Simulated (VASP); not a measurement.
Data:

```xyz
3
Lattice="2.2666 1.3086 7.0801 -2.2666 1.3086 7.0801 0.0000 -2.6172 7.0801" Properties=species:S:1:pos:R:3 pbc="T T T"
Pb     0.0000     0.0000     0.0000
I      0.0000     0.0000     5.2112
I      0.0000     0.0000    16.0292
```

Method: PBEsol GGA, VASP's PBE PAW potentials (set 64) (plane waves; VASP 6.6.1). Numerical set-up: 400 eV cut-off, 7×7×7 Γ-centred mesh, tetrahedra with Blöchl corrections, potentials Pb_d I.

The cores are frozen, which limits the accuracy of field gradients.

**Question.** Give the principal components of the electric field gradient (V/Å²) and the asymmetry η at each nucleus.

**Answer.** 
```tsv
atom	Vxx	Vyy	Vzz	η
Pb1	-5.7	-5.7	11.4	0.00
I2	-9.0	-9.0	18.1	0.00
I3	-9.0	-9.0	18.1	0.00
```

The structure comes from a measured PbI2 entry (R-3m) of the Crystallography Open Database, whose conditions weren't checked. It was relaxed first.
